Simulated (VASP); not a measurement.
All values below come from PBE GGA, VASP's PBE PAW potentials (set 64) (plane waves; VASP).

The input files of a VASP run:

### POSCAR
```
KI
1
    0.0000000000     2.9151052171     2.9151052171
    2.9151052171     0.0000000000     2.9151052171
    2.9151052171     2.9151052171     0.0000000000
K I
1 1
Direct
  0.0000000000   0.0000000000   0.0000000000
  0.5000000000   0.5000000000   0.5000000000
```

KPOINTS:
```
Automatic mesh
0
Gamma
8 8 8
0 0 0
```

### INCAR
```
NSW = 40   ! most ionic steps
ENCUT = 500
SYSTEM = KI
NELM = 100   ! most electronic steps
ALGO = Normal
EDIFFG = -0.02
PSTRESS = 450   ! kbar
ISMEAR = 0
ISIF = 3   ! ions, shape and volume
LASPH = .True.   ! aspherical one-centre terms
IBRION = 2
GGA = PE   ! PBE
LWAVE = .False.
LCHARG = .False.
PREC = Accurate
LREAL = .False.   ! projection in real space or not
SIGMA = 0.05
LMAXMIX = 4   ! l cut-off of mixed one-centre charges
EDIFF = 1E-6
```

POTCAR, in this order: K_sv I (PBE.64 set). Program: vasp_std.

Energy and stress use the plane-wave basis of the starting cell. Unless said otherwise, spin-orbit coupling is left out, though it shifts the bands of the heavy elements here.

### Question
What does the run give for the energy per atom (σ→0), volume per atom, band gap (on the k-mesh)?

### Answer

```
Quantity                          Result
------------------------  --------------
energy per atom (σ→0)     -1.080 eV/atom
band gap (on the k-mesh)         2.34 eV
volume per atom            22.22 Å³/atom
```

**OSZICAR**
```
...
       N       E                     dE             d eps       ncg     rms          rms(c)
DAV:   1    -0.216119903368E+01    0.26723E-01   -0.89130E-03   788   0.108E+00    0.115E-01
DAV:   2    -0.216095775855E+01    0.24128E-03   -0.69342E-04   880   0.296E-01    0.764E-02
DAV:   3    -0.216086417397E+01    0.93585E-04   -0.31384E-04  1216   0.169E-01    0.586E-02
DAV:   4    -0.216087130473E+01   -0.71308E-05   -0.10055E-05   860   0.443E-02    0.202E-02
DAV:   5    -0.216087274191E+01   -0.14372E-05   -0.11419E-05  1156   0.233E-02    0.520E-03
DAV:   6    -0.216087328317E+01   -0.54127E-06   -0.15851E-07   492   0.402E-03
   5 F= 0.10322263E+02 E0= 0.10322263E+02  d E =-.255826E+00
```

The compound is KI in the rock salt structure. This run relaxes it under an external pressure of 45 GPa, where rock salt is a hypothetical phase: real KI turns to the CsCl structure at far lower pressure. F and E0 in the last line of OSZICAR include the pressure–volume term, while the energy per atom in the table doesn't. Symmetry was kept, so distortions that lower it aren't found.
